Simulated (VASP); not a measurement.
All values below come from PBE GGA + U (Dudarev) with spin-orbit coupling, VASP's PBE PAW potentials (set 64) (plane waves; VASP).

VASP input:

### INCAR
```
SYSTEM = CoO
PREC = Accurate
ENCUT = 520
EDIFF = 1E-7
NELM = 100
ALGO = Normal
LREAL = .FALSE.
LASPH = .TRUE.
ISMEAR = -5
GGA = PE
LDAU = .TRUE.
LDAUTYPE = 2
LDAUL = 2 -1
LDAUU = 3.32 0
LDAUJ = 0 0
LDAUPRINT = 1
LMAXMIX = 4
LORBIT = 11
LWAVE = .FALSE.
LCHARG = .FALSE.
GGA_COMPAT = .FALSE.
LSORBIT = .TRUE.
ISYM = 2
ICHARG = 11
SAXIS = 1 0 0
NBANDS = 26
LORBMOM = .TRUE.
```

POSCAR:
```
CoO
1
    1.5187653372     0.8768600708     2.4194793842
   -1.5187653372     0.8768600708     2.4194793842
   -0.0000000000    -1.7537191412     2.4194793872
Co O
1 1
Direct
  0.0000000000   0.0000000000   0.0000000000
  0.5000000000   0.5000000000   0.5000000000
```

### KPOINTS
```
K-points
0
gamma
 16 16 16
0 0 0
```

POTCAR, in this order: Co O (PBE.64 set). Program: vasp_ncl. Read from the step before: CHGCAR. The INCAR's line for the spin-polarised start is left out here.

The resulting files:

### OUTCAR
```
 ion  position               nearest neighbor table
   1  0.000  0.000  0.000-   2 2.13   2 2.13   2 2.13   2 2.13   2 2.13   2 2.13
   2  0.500  0.500  0.500-   1 2.13   1 2.13   1 2.13   1 2.13   1 2.13   1 2.13
  LATTYP: Found a trigonal (rhomboedric) cell.
 ALAT       =     2.9882120626
 COS(alpha) =     0.4833592979
 Subroutine PRICEL returns:
 Original cell was already a primitive cell.
 Subroutine GETGRP returns: Found 12 space group operations
The static configuration has the point symmetry D_3d.
The dynamic configuration has the point symmetry D_3d.
 Subroutine GETGRP returns: Found  4 space group operations
The overall configuration has the point symmetry C_2h.
 Subroutine INISYM returns: Found  4 space group operations
 Subroutine IBZKPT returns following result:
 Found   1098 irreducible k-points:

 Following reciprocal coordinates:
            Coordinates               Weight
  0.000000  0.000000  0.000000      1.000000
  0.062500  0.000000 -0.000000      4.000000
  0.000000  0.000000  0.062500      2.000000
  0.125000  0.000000 -0.000000      4.000000
  0.000000  0.000000  0.125000      2.000000
  0.187500  0.000000  0.000000      4.000000
...
```

File OSZICAR:
```
       N       E                     dE             d eps       ncg     rms          rms(c)
DAV:   1     0.114804755060E+03    0.11480E+03   -0.69412E+03 58032   0.145E+03
DAV:   2     0.101768543893E+00   -0.11470E+03   -0.10384E+03 61082   0.325E+02
DAV:   3    -0.112332370081E+02   -0.11335E+02   -0.10941E+02 63938   0.113E+02
DAV:   4    -0.114865821328E+02   -0.25335E+00   -0.25270E+00 63612   0.167E+01
DAV:   5    -0.114952663141E+02   -0.86842E-02   -0.86829E-02 76872   0.294E+00
DAV:   6    -0.114954885657E+02   -0.22225E-03   -0.22223E-03 68348   0.394E-01
DAV:   7    -0.114954910533E+02   -0.24876E-05   -0.24874E-05 78160   0.451E-02
DAV:   8    -0.114954910838E+02   -0.30517E-07   -0.30198E-07 62136   0.450E-03
   1 F= -.11495491E+02 E0= -.11495491E+02  d E =0.000000E+00  mag=     0.0000     0.0000     3.0000
```

**OUTCAR**
```



 magnetization (x)

# of ion       s       p       d       tot
------------------------------------------
    1        0.000   0.000   0.000   0.000
    2        0.000   0.000   0.000   0.000
--------------------------------------------------
tot          0.000   0.000   0.000   0.000

 magnetization (y)

# of ion       s       p       d       tot
------------------------------------------
    1        0.000   0.000   0.000   0.000
    2        0.000   0.000   0.000   0.000
--------------------------------------------------
tot          0.000   0.000   0.000   0.000

 magnetization (z)

# of ion       s       p       d       tot
------------------------------------------
    1        0.021   0.017   2.686   2.724
    2        0.023   0.231   0.000   0.254
--------------------------------------------------
tot          0.044   0.248   2.686   2.977

 orbital moment (x)

 # of ion     p       d       tot
 ----------------------------------------
  1        -0.000   0.071   0.071
  2         0.001   0.000   0.001

 orbital moment (y)

 # of ion     p       d       tot
 ----------------------------------------
  1         0.000   0.000   0.000
  2         0.000   0.000   0.000

 orbital moment (z)

 # of ion     p       d       tot
 ----------------------------------------
  1         0.000   0.000   0.000
  2         0.000   0.000   0.000

 Ion:    1  E_soc:     -0.0125288

 Ion:    2  E_soc:     -0.0001148
```
(Selected blocks of OUTCAR.)

OUTCAR:
```
 val. band max:        7.7059882653   @ k =   0.1875   0.1250  -0.2500

 cond. band min:       7.6818342394   @ k =  -0.1875  -0.1875   0.1250



 k-point     1 :       0.0000    0.0000    0.0000
  band No.  band energies     occupation
      1     -12.1110      1.00000
      2     -11.6735      1.00000
      3       2.7781      1.00000
      4       2.7805      1.00000
      5       3.0091      1.00000
      6       3.0094      1.00000
      7       3.7435      1.00000
      8       4.9263      1.00000
      9       4.9273      1.00000
     10       5.1154      1.00000
     11       5.2018      1.00000
     12       5.4182      1.00000
     13       5.4203      1.00000
     14       5.5853      1.00000
     15       6.7988      1.00000
     16       6.7989      1.00000
     17       8.9568      0.00000
     18       9.2008      0.00000
     19       9.2010      0.00000
     20       9.5004      0.00000
     21      24.6668      0.00000
     22      24.7901      0.00000
     23      24.8239      0.00000
     24      24.8239      0.00000
     25      25.7115      0.00000
     26      26.0425      0.00000

 k-point     2 :       0.0625    0.0000   -0.0000
  band No.  band energies     occupation
      1     -12.0704      1.00000
      2     -11.6321      1.00000
      3       2.6413      1.00000
      4       2.6873      1.00000
      5       2.9198      1.00000
      6       3.0297      1.00000
      7       3.7233      1.00000
      8       4.7594      1.00000
      9       4.9463      1.00000
     10       5.0806      1.00000
     11       5.2230      1.00000
     12       5.2445      1.00000
     13       5.3217      1.00000
     14       5.5763      1.00000
     15       6.8330      1.00000
     16       6.9241      1.00000
     17       9.2554      0.00000
     18       9.3040      0.00000
     19       9.3203      0.00000
     20       9.8006      0.00000
     21      23.2909      0.00000
     22      23.8763      0.00000
     23      24.7795      0.00000
...
```

The density is held fixed in this step, so its total energy isn't a self-consistent one and its stress has no physical meaning. Energy differences between spin axes at the same fixed density do estimate the magnetic anisotropy (force theorem). The small orbital moment on Co isn't self-consistent either, and shouldn't be taken as that of real CoO. Spin moments are given in the frame of SAXIS, whose z axis is the Cartesian x axis here, and orbital moments along the Cartesian axes, so the two are parallel on Co. With one Co per cell the order is ferromagnetic, whereas real CoO is an antiferromagnetic insulator at low temperature.

The structure comes from a computed database's CoO entry (R-3m); how it stands against other phases isn't given here. It was relaxed first. A gapless solution with U can be a metastable orbital state.
